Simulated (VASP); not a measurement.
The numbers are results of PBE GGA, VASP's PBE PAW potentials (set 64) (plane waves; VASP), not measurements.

VASP input:

INCAR:
```
! general
SYSTEM  = MnF2
PREC    = Accurate
ENCUT   = 620
LREAL   = .FALSE.
LASPH   = .TRUE.

! electronic loop
EDIFF   = 1E-6
NELM    = 100
ALGO    = Normal
LMAXMIX = 4

! smearing
ISMEAR  = 0
SIGMA   = 0.05

! functional
GGA     = PE

! spin
ISPIN   = 2
MAGMOM  = 4.5 -4.5 -0.0 0.0 0.0 -0.0

! ions
IBRION  = 2
NSW     = 40
ISIF    = 3
EDIFFG  = -0.02
PSTRESS = 450

! output
LWAVE   = .FALSE.
LCHARG  = .FALSE.
LORBIT  = 10
```

### KPOINTS
```
K-points
0
gamma
  5 5 7
```

POSCAR:
```
MnF2
1.0
  4.3626537196   0.0000000000   0.0000000000
  0.0000000000   4.3626537196   0.0000000000
  0.0000000000   0.0000000000   3.1973824838
Mn F
2 4
Direct
  0.0000000000   0.0000000000   0.0000000000
  0.5000000000   0.5000000000   0.5000000000
  0.3067099060   0.3067099060   0.0000000000
  0.8067099060   0.1932900940   0.5000000000
  0.1932900940   0.8067099060   0.5000000000
  0.6932900940   0.6932900940   0.0000000000
```

POTCAR, in this order: Mn_pv F (PBE.64 set). Program: vasp_std.

The run wrote:

File OSZICAR:
```
       N       E                     dE             d eps       ncg     rms          rms(c)
DAV:   1     0.803211862594E+03    0.80321E+03   -0.35024E+04  3120   0.230E+03
DAV:   2     0.381296323047E+02   -0.76508E+03   -0.73469E+03  3376   0.632E+02
DAV:   3    -0.381360787638E+02   -0.76266E+02   -0.75631E+02  3280   0.207E+02
DAV:   4    -0.402006015104E+02   -0.20645E+01   -0.20263E+01  3680   0.329E+01
DAV:   5    -0.402319575233E+02   -0.31356E-01   -0.31353E-01  3184   0.450E+00    0.328E+01
DAV:   6    -0.370266940389E+02    0.32053E+01   -0.19846E+01  3840   0.362E+01    0.217E+01
DAV:   7    -0.370965581058E+02   -0.69864E-01   -0.15867E+00  3168   0.115E+01    0.133E+01
DAV:   8    -0.368592593095E+02    0.23730E+00   -0.45158E-01  3192   0.688E+00    0.394E+00
DAV:   9    -0.371968266941E+02   -0.33757E+00   -0.12642E-01  3528   0.407E+00    0.105E+00
DAV:  10    -0.371979615487E+02   -0.11349E-02   -0.15835E-02  3584   0.992E-01    0.109E-01
DAV:  11    -0.371981840034E+02   -0.22245E-03   -0.58679E-04  3304   0.248E-01    0.859E-02
DAV:  12    -0.371982829355E+02   -0.98932E-04   -0.79504E-05  3464   0.691E-02    0.356E-02
DAV:  13    -0.371983145217E+02   -0.31586E-04   -0.31640E-05  3272   0.398E-02    0.314E-02
DAV:  14    -0.371983139800E+02    0.54167E-06   -0.20375E-06  2400   0.113E-02
   1 F= -.20106112E+02 E0= -.20106112E+02  d E =-.201061E+02  mag=     0.0000
```

### OUTCAR
```
------------------------ aborting loop because EDIFF is reached ----------------------------------------
  FORCE on cell =-STRESS in cart. coord.  units (eV):
  Direction    XX          YY          ZZ          XY          YZ          ZX
  --------------------------------------------------------------------------------------
  Total       17.0662963     17.0662963     17.0914445      0.0000000      0.0000000      0.0000000
  in kB      449.3179686    449.3179686    449.9800662      0.0000000      0.0000000      0.0000000
  external PRESSURE =      -0.4613322 kB  Pullay stress =     450.0000000 kB
  volume of cell :       60.85
      direct lattice vectors                 reciprocal lattice vectors
     4.362653720  0.000000000  0.000000000     0.229218284  0.000000000  0.000000000
     0.000000000  4.362653720  0.000000000     0.000000000  0.229218284  0.000000000
     0.000000000  0.000000000  3.197382484     0.000000000  0.000000000  0.312755826
 POSITION                                       TOTAL-FORCE (eV/Angst)
 -----------------------------------------------------------------------------------
      0.00000      0.00000      0.00000         0.000000      0.000000      0.000000
      2.18133      2.18133      1.59869         0.000000      0.000000      0.000000
      1.33807      1.33807      0.00000        -0.008989     -0.008989      0.000000
      3.51940      0.84326      1.59869        -0.008989      0.008989      0.000000
      0.84326      3.51940      1.59869         0.008989     -0.008989      0.000000
      3.02458      3.02458      0.00000         0.008989      0.008989     -0.000000
 -----------------------------------------------------------------------------------
    total drift:                                0.000000      0.000000      0.000000
  FREE ENERGIE OF THE ION-ELECTRON SYSTEM (eV)
  ---------------------------------------------------
  free  energy   TOTEN  =       -37.1983139800 eV

  energy  without entropy=      -37.1983139800  energy(sigma->0) =      -37.19831398
  enthalpy is  TOTEN    =       -20.1061123129 eV   P V=       17.0922016672

 total charge

# of ion       s       p       d       tot
------------------------------------------
    1        0.223   6.247   5.123  11.594
    2        0.223   6.247   5.123  11.594
    3        1.739   4.430   0.000   6.169
    4        1.739   4.430   0.000   6.169
    5        1.739   4.430   0.000   6.169
    6        1.739   4.430   0.000   6.169
--------------------------------------------------
tot          7.401  30.215  10.246  47.862

 magnetization (x)

# of ion       s       p       d       tot
------------------------------------------
    1        0.020   0.021   4.355   4.396
    2       -0.020  -0.021  -4.355  -4.396
    3       -0.005  -0.021   0.000  -0.026
    4        0.005   0.021   0.000   0.026
    5        0.005   0.021   0.000   0.026
    6       -0.005  -0.021   0.000  -0.026
--------------------------------------------------
tot         -0.000   0.000  -0.000  -0.000

 reached required accuracy - stopping structural energy minimisation
```
(Selected blocks of OUTCAR.)

The compound is MnF2 in the rutile structure. It was relaxed first under an external pressure of 45 GPa. Rutile is hypothetical at this pressure: real MnF2 turns into denser phases well below it, and the run keeps the rutile symmetry.
